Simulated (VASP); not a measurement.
Data:

```
PtSe2
1.0
    1.87986    -3.25601     0.00000
    1.87986     3.25601     0.00000
    0.00000     0.00000     6.06087
Pt Se
1 2
Direct
  0.00000   0.00000   0.00000
  0.33333   0.66667   0.21486
  0.66667   0.33333   0.80989
```

Calculation: PBE GGA, VASP's PBE PAW potentials (set 64) (plane waves; VASP 6.6.1). Numerical set-up: 480 eV cut-off, 6×6×4 Γ-centred mesh, Gaussian smearing of 0.050 eV, potentials Pt Se.

Without a dispersion term in the relaxation, distances and binding between the weakly bound layers, chains or molecules are unreliable, and so is what depends on them.

**Question.** Give the force on each atom (eV/Å).

**Answer.** 
```
atom     Fx     Fy      Fz
----  -----  -----  ------
Pt1   0.000  0.000   1.334
Se2   0.000  0.000   0.229
Se3   0.000  0.000  -1.564
```

**Question.** Give the stress tensor in GPa (positive for a compressed cell).

**Answer.** 
```
4.24  0.00  0.00
0.00  4.24  0.00
0.00  0.00  4.65
```
The pressure is its mean diagonal, 4.38 GPa.

The compound is PtSe2 in the 1T layered structure. This cell was strained or had an atom moved on purpose.
